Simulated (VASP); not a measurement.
```
MnSi
1.0
    4.37214     0.00000     0.00000
    0.00000     4.37214     0.00000
    0.00000     0.00000     4.37214
Mn Si
4 4
Direct
  0.36354   0.13646   0.86354
  0.13646   0.86354   0.36354
  0.86354   0.36354   0.13646
  0.63646   0.63646   0.63646
  0.65422   0.84578   0.15422
  0.84578   0.15422   0.65422
  0.15422   0.65422   0.84578
  0.34578   0.34578   0.34578
```

These are PBE GGA, VASP's PBE PAW potentials (set 64) (plane waves; VASP) values and carry that method's errors. Run with 300 eV cut-off, 5×5×5 Γ-centred mesh, Fermi-Dirac smearing of 0.14 eV, potentials Mn_pv Si.

At this cut-off the stress carries a Pulay error, which pulls relaxed volumes low. The run has a spin-polarised start. Other spin orders were not tried in this run.

### Question
What does the run give for the cell moment, energy per atom (σ→0), pressure, largest force, band gap (on the k-mesh) with the smallest direct gap where there is one?

### Answer

* **band gap (on the k-mesh)**: none (metal, semimetal or under 0.01 eV)
* **cell moment**: 2.59 μB
* **energy per atom (σ→0)**: -7.594 eV/atom
* **pressure**: 24.24 GPa
* **largest force**: 0.00916 Ha/bohr

### Question
Give the moment on each site (PAW-sphere projection).

### Answer

```json
[
 {"site": "Mn1", "moment (μB)": "0.68"},
 {"site": "Mn2", "moment (μB)": "0.68"},
 {"site": "Mn3", "moment (μB)": "0.68"},
 {"site": "Mn4", "moment (μB)": "0.68"},
 {"site": "Si5", "moment (μB)": "-0.03"},
 {"site": "Si6", "moment (μB)": "-0.03"},
 {"site": "Si7", "moment (μB)": "-0.03"},
 {"site": "Si8", "moment (μB)": "-0.03"}
]
```

The absolute energy has meaning only against runs of the same code, potentials and settings.

The structure comes from a computed database's MnSi entry; how it stands against other phases isn't given here. The cell was scaled from that entry and is compressed, hence the large positive pressure; it was not relaxed at this level. The moments are those of the compressed crystal, not of MnSi at its equilibrium volume.
